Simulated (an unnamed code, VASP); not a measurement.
# PbS: VASP beside the unnamed code

Aim: how closely do two programs agree when they are given the same cell, functional and k mesh? The cell is taken from a series of runs on this material, whose earlier steps may have relaxed, scaled, displaced or heated it; both programs get it as it stands.

Main program and level: unnamed code; plane waves, with VASP 6.6.1 beside it; HSE06.

### Step 1. Starting point

It takes space group Fm-3m (No. 225, cubic). Conventional cell: a = 5.823 Å, b = 5.823 Å, c = 5.823 Å, α = 90.00°, β = 90.00°, γ = 90.00°. Nearest to Pb lie 6 S at 2.91 Å. S has 6 Pb at 2.91 Å nearest. Farther neighbours and most contacts between anions are not listed.

### Step 2. The unnamed code: single point, HSE06

The unnamed code runs on its PAW soft_1 files.

A single point takes one fixed geometry, so differences don't come from the geometry; what else differs is listed under the comparison.

The input, input.yaml:

```yaml
crystal:
  lattice:
    - [0.0, 2.911526367, 2.911526367]
    - [2.911526367, 0.0, 2.911526367]
    - [2.911526367, 2.911526367, 0.0]
  atoms:
    - { symbol: Pb, position: [0.0, 0.0, 0.0] }
    - { symbol: S, position: [0.5, 0.5, 0.5] }
kpoints:
  mp_grid: { grid: [6, 6, 6] }
scf:
  occupations: { method: fermi_dirac, width: 0.02 }
hamiltonian:
  xc: hse06
  pseudopotentials: { kind: paw, paw: { folder: soft_1 } }
basis:
  ecutwfc: 600
output:
  forces: true
  stress: true
```

Command:

```sh
dft run input.yaml --threads 8 --pin off --max-ram 18432MiB --backend cpu --events-out ev --progress --plain --runs-dir out
```

Numbers of over 12 decimals in the logs are rounded to 6 here.

The program printed:

```text
Warning: output.stress: scf.convergence.dr2_threshold = 1e-7 eV (the SCF's general default) is looser than the 2e-10 eV advised for a printed stress (1e-10 eV for each atom of the cell: 2). What an SCF threshold leaves in a stress goes as its square root, and in the free energy as the threshold itself, and one threshold admits the most on a small cell: [figures from the program's tests cut] Set scf.convergence.dr2_threshold to 2e-10 eV or tighter. The threshold is an SCF's pass mark: one that does not reach it within its budget of iterations ends unconverged, or closes short of it on a stop that the run arms, and scf.convergence.dr2_threshold's page says what that costs each kind of run
Warning: output.stress: scf.exx.energy_threshold = 1e-6 eV is looser than the 2e-8 eV advised for a stress under a hybrid functional (1e-8 eV for each atom of the cell: 2). Every SCF of the exchange loop can meet its threshold on dr2 while the loop round them stops early: no threshold on dr2 bounds what that leaves in the stress. Set scf.exx.energy_threshold to 2e-8 eV or tighter. The threshold is the loop's pass mark: a loop that does not reach it within its budget of cycles ends unconverged, and scf.exx.energy_threshold's page has the law
Engine: dft, aarch64-unknown-linux-gnu
Pseudopotentials: kind: paw
Pseudopotential: Pb, paw, valence charge 14, recommended cutoff 420 eV (normal), soft_1/Pb.paw
Pseudopotential: S, paw, valence charge 6, recommended cutoff 420 eV (normal), soft_1/S.paw
Functional definition: HSE06
  parameter a = 0.25
  parameter omega = 0.11/bohr
  exchange = pbe_x - a*pbe_x_sr(omega) + a*exact_x_sr(omega)
  correlation = pbe_c
Crystal: 2 atoms, lattice volume = 49.362 Å³
Basis set: ecut = 600 eV, 1639 PW (Γ), exchange–correlation on 72×72×72 points (8 copies of the dense FFT grid, shifted against one another)
Bands: 14, of which v1, the nominal top of the filled ones, is band 10 counted from 1 (9 counted from 0)
Symmetry: 48 space group operations
Space group: Fm-3m (ITA 225), of the structure as read, at distance tolerance 3.7e-5 Å
k-points: 16 of 216
Non-local potential: Pb, projectors of the file, l = 0: 2, l = 1: 2, l = 2: 2, l = 3: 1
Non-local potential: S, projectors of the file, l = 0: 2, l = 1: 2, l = 2: 1
PAW form: soft (Blöchl's): semilocal exchange-correlation on the pseudo side does not see the compensation charge
PAW frozen core: Pb, regenerated for the run's functional, and the local potential with it (the file was generated under x = pbe(κ = 0.804, μ = 0.219515), c = pbe(β = 0.066725))
PAW frozen core: S, regenerated for the run's functional, and the local potential with it (the file was generated under x = pbe(κ = 0.804, μ = 0.219515), c = pbe(β = 0.066725))
PAW one-centre angular grid: Pb, 590 points (default); XC on 64 Gauss nodes
PAW one-centre angular grid: S, 110 points (default); XC on 64 Gauss nodes
Initial density: superposition of atomic densities (chi_scale 0.1, normalization cell, long waves kept (reshape's long-wave potential 0.00 eV rms))
Initial wavefunctions: pseudopotential atomic-orbital guess
Functional: x = pbe(κ = 0.804, μ = 0.219515), c = pbe(β = 0.066725), warm-up for x = pbe(κ = 0.804, μ = 0.219515) + 0.25 (exact − pbe) at short range (hse, ω = 0.207870 Å⁻¹), c = pbe(β = 0.066725); HSE06 as pw.x's `hse` composes it (authors' and Libxc's form: `xc: wpbeh`)
SCF iter   1: F=—  HF=-12812.138946 eV  |F-HF|=—  |Δ(HF+E_count)|=         —  Δρ=3.05e-2  dr2=9.71e-1  ethr=1.00e-1  ⟨swp⟩=6.4  Hψ=684  notcnv=0
preconditioner: auto → none  [insulator: Δε(μ)=0.472 eV  Ē_g=15.578 eV  σ=0.020 eV  W_gap=1.00  n_scr=14 (ndim 8)  ℏωp=23.6 eV  f_vac=0.000  D(μ)=0.00/eV (n_scr^D=0)]
SCF iter   2: F=—  HF=-12811.942164 eV  |F-HF|=—  |Δ(HF+E_count)|=   1.97e-1  Δρ=1.37e-2  dr2=1.74e-1  ethr=4.85e-3  ⟨swp⟩=3.4  Hψ=504  notcnv=0  defer=2
iter 3 solved again at ethr=7.77e-6 eV; its pass at ethr=8.71e-4 eV (dr2=1.55e-3 eV) is discarded
SCF iter   3: F=—  HF=-12811.908280 eV  |F-HF|=—  |Δ(HF+E_count)|=   3.39e-2  Δρ=2.22e-3  dr2=1.54e-3  ethr=7.77e-6  ⟨swp⟩=4.2  Hψ=1195  notcnv=0  defer=7
SCF iter   4: F=—  HF=-12811.908376 eV  |F-HF|=—  |Δ(HF+E_count)|=   9.58e-5  Δρ=6.30e-4  dr2=1.81e-4  ethr=7.68e-6  ⟨swp⟩=3.4  Hψ=578  notcnv=0  defer=6
SCF iter   5: F=—  HF=-12811.908325 eV  |F-HF|=—  |Δ(HF+E_count)|=   5.06e-5  Δρ=8.42e-5  dr2=2.11e-6  ethr=9.06e-7  ⟨swp⟩=3.5  Hψ=559  notcnv=0  defer=3
SCF iter   6: F=-12811.908330 eV  HF=-12811.908330 eV  |F-HF|=5.33e-8  |Δ(HF+E_count)|=   4.94e-6  Δρ=2.40e-5  dr2=3.59e-7  ethr=1.06e-8  ⟨swp⟩=4.9  Hψ=638  notcnv=0  defer=3
SCF 1 stopped early in 6 iterations: F = -12811.908330 eV  dr2 = 3.59e-7
  greatest PAW one-centre occupation: 0.982 electrons in one spin orbital (limit 2), on the Pb atom at site 0 (counted from 0), in its partial waves of l = 2
Initial density: handed on by an earlier stage of this run
Initial wavefunctions: those handed on with the density
Functional: x = pbe(κ = 0.804, μ = 0.219515) + 0.25 (exact − pbe) at short range (hse, ω = 0.207870 Å⁻¹), c = pbe(β = 0.066725); HSE06 as pw.x's `hse` composes it (authors' and Libxc's form: `xc: wpbeh`)
Exchange kernel: α = 0.2500, screened, ω = 0.2079 Å⁻¹, Wigner–Seitz truncation, v(0) = 1046.7390 eV·Å³, q-mesh 6×6×6, nearest image of the exchange supercell L = 24.71 Å, pair-density grid 18×18×18, without the augmentation charges, whose exchange is taken in its separable form by FFT convolution over the k-point mesh (sized by the pseudopotential files, 27×27×27 at the most), smooth part of the exact exchange by density-matrix convolution
Frozen-core exchange: fock
SCF iter   1: F=—  HF=-12815.915212 eV  |F-HF|=—  |Δ(HF+E_count)|=         —  Δρ=5.67e-3  dr2=1.22e-2  ethr=1.80e-8  ⟨swp⟩=9.8  Hψ=1473  notcnv=0
preconditioner: auto → none  [insulator: Δε(μ)=0.520 eV  Ē_g=17.570 eV  σ=0.020 eV  W_gap=1.00  n_scr=14 (ndim 8)  ℏωp=23.6 eV  f_vac=0.000  D(μ)=0.00/eV (n_scr^D=0)]
SCF iter   2: F=—  HF=-12815.910587 eV  |F-HF|=—  |Δ(HF+E_count)|=   4.63e-3  Δρ=1.43e-3  dr2=1.38e-3  ethr=1.80e-8  ⟨swp⟩=5.0  Hψ=930  notcnv=0
SCF iter   3: F=—  HF=-12815.914885 eV  |F-HF|=—  |Δ(HF+E_count)|=   4.30e-3  Δρ=8.96e-4  dr2=3.34e-4  ethr=1.80e-8  ⟨swp⟩=5.0  Hψ=917  notcnv=0
SCF iter   4: F=—  HF=-12815.914789 eV  |F-HF|=—  |Δ(HF+E_count)|=   9.69e-5  Δρ=1.68e-4  dr2=1.53e-5  ethr=1.80e-8  ⟨swp⟩=4.9  Hψ=733  notcnv=0
SCF iter   5: F=-12815.914828 eV  HF=-12815.914829 eV  |F-HF|=9.73e-7  |Δ(HF+E_count)|=   4.03e-5  Δρ=6.08e-5  dr2=1.63e-6  ethr=1.80e-8  ⟨swp⟩=4.0  Hψ=613  notcnv=0
SCF 2 stopped early in 5 iterations: F = -12815.914828 eV  dr2 = 1.63e-6
hybrid outer 1: dexx = +4.860e-3 eV, tail = 1.29e-5 eV
Exchange kernel: α = 0.2500, screened, ω = 0.2079 Å⁻¹, Wigner–Seitz truncation, v(0) = 1046.7390 eV·Å³, q-mesh 6×6×6, nearest image of the exchange supercell L = 24.71 Å, pair-density grid 18×18×18, without the augmentation charges, whose exchange is taken in its separable form by FFT convolution over the k-point mesh (sized by the pseudopotential files, 27×27×27 at the most), smooth part of the exact exchange by density-matrix convolution
Frozen-core exchange: fock
SCF iter   1: F=—  HF=-12815.914700 eV  |F-HF|=—  |Δ(HF+E_count)|=         —  Δρ=4.26e-5  dr2=8.31e-7  ethr=3.23e-7  ⟨swp⟩=4.2  Hψ=546  notcnv=0
preconditioner: auto → none  [insulator: Δε(μ)=0.535 eV  Ē_g=17.541 eV  σ=0.020 eV  W_gap=1.00  n_scr=14 (ndim 8)  ℏωp=23.6 eV  f_vac=0.000  D(μ)=0.00/eV (n_scr^D=0)]
SCF iter   2: F=—  HF=-12815.914699 eV  |F-HF|=—  |Δ(HF+E_count)|=   1.12e-7  Δρ=1.33e-5  dr2=4.61e-8  ethr=3.36e-9  ⟨swp⟩=3.9  Hψ=578  notcnv=0
SCF iter   3: F=-12815.914700 eV  HF=-12815.914700 eV  |F-HF|=6.48e-9  |Δ(HF+E_count)|=   2.02e-7  Δρ=5.06e-6  dr2=8.96e-9  ethr=1.08e-10  ⟨swp⟩=4.2  Hψ=673  notcnv=0  defer=1
SCF 3 converged in 3 iterations: F = -12815.914700 eV  dr2 = 8.96e-9
  Residual-converged pass: ⟨swp⟩=3.0  Hψ=470  notcnv=0  max |occ|·‖R‖ = 2.4e-6 eV (tolerance 2.4e-6 eV)  dr2=8.96e-9  dr2_onsite=2.23e-9  max |Δocc| = 1.5e-14
hybrid outer 2: dexx = +1.619e-7 eV, tail = 2.52e-8 eV, Δε = 1.62e-3 eV (about 9.55e-5 eV left of the loop's levels)
hybrid SCF converged: 2 outer / 8 inner (+6 warm-up), last move |dexx| = 1.62e-7 eV, tail = 2.52e-8 eV
Stability not checked: this state was not tested for a lower state beside it, because the functional holds exact exchange (a hybrid, or Hartree-Fock), whose exchange loop this test does not read (fock_operator; see scf.lower_state_search)
Free energy (F): -12815.914700 eV
Frozen-core exchange: fock
Harris-Foulkes:  -12815.914700 eV  (|F-HF|=6.48e-9)
Internal energy: -12815.914700 eV  (E = F + TS)
E sigma→0 (E₀):  -12815.914700 eV
Entropy (-TS):   -0.000000 eV (-0.000 meV/atom)
Fermi energy:    9.571940 eV
--- Per-component energies (eV) ---
  E_band       = -68.578351
  E_kinetic    = 398.226426
  E_local      = -1147.468895  (includes V_loc(G=0)·N_el)
  E_nonlocal   = 339.742176
  E_hartree    = 435.076666
  E_xc         = -237.097108
  E_vxc        = -178.316352  (∫ρ·V_xc dr)
  E_exx        = -42.708261  (= α·E_x^exact, valence–valence)
  E_paw        = -11020.382285  (= ΣΔE_a)
  E_vpaw       = -265.500860  (= ΣTr[D̂ρ^β])
  E_aug_tail   = -0.000008  (compensation charges beyond the density's cutoff)
  E_ewald      = -1541.540823
  E_core_change = 0.237411  (= ΣΔE_core)
  E_smearing   = -0.000000  (= −TS)
  E_closure    = -0.000000  (closes the sum)
  Σ components = -12815.914700   (vs F -12815.914700, Δ=0.00e0)
--- Forces (eV/Å), atoms counted from 1 ---
  atom   1  Pb    -0.00000000     0.00000000     0.00000000
  atom   2  S      0.00000000    -0.00000000    -0.00000000
  max |Σ_I F_I| component: 4.27e-30 eV/Å
--- Stress (GPa, compression-positive) ---
        4.955625      -0.000000       0.000000
       -0.000000       4.955625       0.000000
        0.000000       0.000000       4.955625
  P = ⅓ Tr σ = 4.9556 GPa (49.556 kbar)
--- Band table (eV; the first three rows and the last of 16) ---
  k-point 0: bands = [... 6 lower, 2.8974, 6.3371, 6.3371, 6.3371, 15.4132, 15.4132]
  k-point 1: bands = [... 6 lower, 1.7956, 6.4276, 6.4276, 7.2081, 13.2604, 13.9166]
  k-point 2: bands = [... 6 lower, 0.0359, 6.6539, 6.6539, 8.4291, 11.0751, 12.2129]
  k-point 15: bands = [... 6 lower, 0.5489, 3.2327, 4.2385, 6.9393, 13.0261, 13.9661]
  guard bands above this table: 2 of the run's 14 bands. The solve was not asked for them (output.publish_guard_bands: true or output.eigenvalues: true publishes all)
```

Together with a second run for the bands (not shown), it took 4 min on 8 threads of Arm Neoverse V1, shared host.

The run ends at a pressure of 4.96 GPa.

### Step 3. VASP: single point, HSE06

The same cell, functional, mesh and smearing now go to VASP, with its own data sets.

Lines of VASP's logs that name or quote its potential files are left out.

The run reads the wave functions of an earlier VASP run, which isn't shown here.

The input, INCAR:

```
SYSTEM = PbS
PREC = Accurate
ENCUT = 400
EDIFF = 1E-06
NELM = 100
ISMEAR = -1
SIGMA = 0.02
LREAL = .FALSE.
ALGO = Normal
LHFCALC = .TRUE.
AEXX = 0.25
GGA = PE
HFSCREEN = 0.208
LASPH = .TRUE.
NBANDS = 16
PRECFOCK = Fast
LORBIT = 11
LWAVE = .FALSE.
LCHARG = .FALSE.
KPAR = 8
ISIF = 2
```

The input, POSCAR:

```
PbS
1.0
    0.0000000000      2.9115263670      2.9115263670
    2.9115263670      0.0000000000      2.9115263670
    2.9115263670      2.9115263670      0.0000000000
Pb S
1 1
Direct
    0.0000000000      0.0000000000      0.0000000000
    0.5000000000      0.5000000000      0.5000000000
```

The input, KPOINTS:

```
Automatic mesh
0
Gamma
6 6 6
0 0 0
```

PAW data sets: Pb_d and S (PBE family, release 64).

Command:

```sh
mpirun -np 8 vasp_std
```

The program printed:

```text
[banner, memory and clock lines left out]
running    8 mpi-ranks, on    1 nodes
 distrk:  each k-point on    1 cores,    8 groups
 distr:  one band on    1 cores,    1 groups

 POSCAR found type information on POSCAR PbS
 POSCAR found :  2 types and       2 ions
|                                                                             |
|           W    W    AA    RRRRR   N    N  II  N    N   GGGG   !!!           |
|           W    W   A  A   R    R  NN   N  II  NN   N  G    G  !!!           |
|           W    W  A    A  R    R  N N  N  II  N N  N  G       !!!           |
|           W WW W  AAAAAA  RRRRR   N  N N  II  N  N N  G  GGG   !            |
|           WW  WW  A    A  R   R   N   NN  II  N   NN  G    G                |
|           W    W  A    A  R    R  N    N  II  N    N   GGGG   !!!           |
|                                                                             |
|     For optimal performance we recommend to set                             |
|       NCORE = 2 up to number-of-cores-per-socket                            |
|     NCORE specifies how many cores store one orbital (NPAR=cpu/NCORE).      |
|     This setting can greatly improve the performance of VASP for DFT.       |
|     The default, NCORE=1 might be grossly inefficient on modern             |
|     multi-core architectures or massively parallel machines. Do your        |
|     Unfortunately you need to use the default for GW and RPA                |
|     calculations (for HF NCORE is supported but not extensively tested      |
|     yet).                                                                   |
|                                                                             |

 LDA part: xc-table for (Slater+PW92), standard interpolation
 found WAVECAR, reading the header
 POSCAR, INCAR and KPOINTS ok, starting setup
 FFT: planning ... GRIDC
 FFT: planning ... GRID_SOFT
 FFT: planning ... GRID
 reading WAVECAR
 the WAVECAR file was read successfully
 initial charge from wavefunction
 entering main loop
       N       E                     dE             d eps       ncg     rms          rms(c)
DAV:   1    -0.103496557023E+02   -0.10350E+02   -0.38911E-01   640   0.751E+00    0.916E-01
DAV:   2    -0.103536954045E+02   -0.40397E-02   -0.24927E-02   592   0.105E+00    0.511E-01
DAV:   3    -0.103528954819E+02    0.79992E-03   -0.19345E-03   792   0.516E-01    0.311E-01
DAV:   4    -0.103527459305E+02    0.14955E-03   -0.35634E-04   704   0.215E-01    0.176E-01
DAV:   5    -0.103527111289E+02    0.34802E-04   -0.52894E-05   752   0.912E-02    0.938E-02
DAV:   6    -0.103526978240E+02    0.13305E-04   -0.93572E-06   648   0.394E-02    0.467E-02
DAV:   7    -0.103526938495E+02    0.39745E-05   -0.37271E-06   656   0.186E-02    0.225E-02
DAV:   8    -0.103526929248E+02    0.92474E-06   -0.10338E-06   464   0.939E-03
   1 F= -.10352693E+02 E0= -.10352693E+02  d E =-.362328E-07
```

Parts of OUTCAR (step 3):

```text
ion  position               nearest neighbor table
   1  0.000  0.000  0.000-   2 2.91   2 2.91   2 2.91   2 2.91   2 2.91   2 2.91
   2  0.500  0.500  0.500-   1 2.91   1 2.91   1 2.91   1 2.91   1 2.91   1 2.91

  LATTYP: Found a face centered cubic cell.
 ALAT       =     5.8230527340

 Subroutine GETGRP returns: Found 48 space group operations
 (whereof 48 operations were pure point group operations)

The static configuration has the point symmetry O_h .

 Found     16 irreducible k-points:

   k-points           NKPTS =     16   k-points in BZ     NKDIM =    216   number of bands    NBANDS=     16

   dimension x,y,z NGX =    28 NGY =   28 NGZ =   28
   dimension x,y,z NGXF=    56 NGYF=   56 NGZF=   56

   ENCUT  =  400.0 eV  29.40 Ry    5.42 a.u.   6.71  6.71  6.71*2*pi/ulx,y,z

   NELECT =      20.0000    total number of electrons

 k-points in reciprocal lattice and weights: Automatic mesh
   0.00000000  0.00000000  0.00000000       0.005
   0.16666667  0.00000000  0.00000000       0.037
   0.33333333  0.00000000  0.00000000       0.037
   0.50000000  0.00000000  0.00000000       0.019
   0.16666667  0.16666667  0.00000000       0.028
   0.33333333  0.16666667  0.00000000       0.111
   0.50000000  0.16666667  0.00000000       0.111
  -0.33333333  0.16666667  0.00000000       0.111
  -0.16666667  0.16666667  0.00000000       0.056
[...]
-0.33333333  0.33333333  0.16666667       0.111
  -0.33333333  0.50000000  0.16666667       0.056

  exchange ACFDT corr.  =         0.00000000  see jH, gK, PRB 81, 115126

 average (electrostatic) potential at core
       1 -85.1201       2 -81.3002

 E-fermi :   6.6725

 k-point     1 :       0.0000    0.0000    0.0000
  band No.  band energies     occupation
    ...
      6      -9.4106      2.00000
      7       0.0012      2.00000
      8       3.4376      2.00000
      9       3.4376      2.00000
     10       3.4376      2.00000
     11      12.5137      0.00000
     12      12.5137      0.00000
     13      12.5137      0.00000
     14      13.5721      0.00000
     15      13.5721      0.00000
    ...

 k-point     2 :       0.1667    0.0000    0.0000
  band No.  band energies     occupation
    ...
      6      -9.1367      2.00000
      7      -1.1009      2.00000
      8       3.5275      2.00000
      9       3.5275      2.00000
     10       4.3091      2.00000
     11      10.3622      0.00000
     12      11.0170      0.00000
     13      11.0170      0.00000
     14      13.5847      0.00000
     15      14.2622      0.00000
    ...

 k-point     3 :       0.3333    0.0000    0.0000
  band No.  band energies     occupation
    ...
      6      -8.4387      2.00000
      7      -2.8600      2.00000
      8       3.7527      2.00000
      9       3.7527      2.00000
     10       5.5301      2.00000
     11       8.1758      0.00000
     12       9.3114      0.00000
     13       9.3114      0.00000
     14      14.3692      0.00000
     15      15.7983      0.00000
    ...

  Total        1.4852138      1.4852138      1.4852138      0.0000000      0.0000000     -0.0000000
  in kB       48.2066962     48.2066962     48.2066962      0.0000000      0.0000000     -0.0000000
  external PRESSURE =      48.2066962 kB  Pullay stress =       0.0000000 kB

  energy-cutoff  :      400.00
  volume of cell :       49.36
      direct lattice vectors                 reciprocal lattice vectors
     0.000000000  2.911526367  2.911526367    -0.171731229  0.171731229  0.171731229
     2.911526367  0.000000000  2.911526367     0.171731229 -0.171731229  0.171731229
     2.911526367  2.911526367  0.000000000     0.171731229  0.171731229 -0.171731229

 POSITION                                       TOTAL-FORCE (eV/Angst)
 -----------------------------------------------------------------------------------
      0.00000      0.00000      0.00000        -0.000000      0.000000     -0.000000
      2.91153      2.91153      2.91153         0.000000     -0.000000      0.000000
 -----------------------------------------------------------------------------------
    total drift:                                0.000000      0.000000      0.000000

  FREE ENERGIE OF THE ION-ELECTRON SYSTEM (eV)
  ---------------------------------------------------
  free  energy   TOTEN  =       -10.3526929248 eV

  energy  without entropy=      -10.3526928886  energy(sigma->0) =      -10.35269291

 total charge
# of ion       s       p       d       tot
------------------------------------------
    1        1.524   0.502   9.857  11.882
    2        1.344   2.375   0.000   3.719
--------------------------------------------------
tot          2.868   2.878   9.857  15.602

[... 3 further parts left out ...]
```

The run ends at a pressure of 4.82 GPa.

### Step 4. Side by side

Known differences besides the potentials themselves: exact exchange at q = 0 is treated differently, which shows on coarse meshes; VASP keeps PBE cores, the unnamed code makes them for the functional; the cutoff is 600 eV in the unnamed code and 400 eV in VASP; VASP takes a coarser grid for exact exchange (PRECFOCK = Fast). Total energies have different zeros and are not compared.

Compared:

```
              quantity  unnamed  VASP  difference
        pressure (GPa)    4.96   4.82       +0.13
gap on the k mesh (eV)   0.536  0.531      +0.005
```

A gap on the mesh is an upper bound, since the band edges may lie between its points; neither run holds spin-orbit coupling, which can move the band edges of a compound of Pb.

### Step 5. Results

| Quantity | Value |
| --- | --- |
| difference in gap on the k mesh (single point, HSE06) | 0.0045 eV |

**Reading.** The difference in gap on the k mesh is 0.0045 eV (single point, HSE06), within the 0.08 eV picked in this series as the mark of a large difference. Such differences can come from data sets, numerical settings and the points named under the comparisons, not from the functional's error against experiment.

[Lines on the potential files, build, host, timing and source positions are cut from VASP's logs without a mark.]

[Logs are printed without paths, hosts, clocks, repeated set-up lines and the standing remarks that a program may print on its own settings, such as how far it seeks lower states.]

[Hosts, paths, dates, database ids (printed as entryN), source tags and the programs' standing remarks are cut or masked in the printed files.]

[VASP runs that did not converge can be left out without a line of their own.]
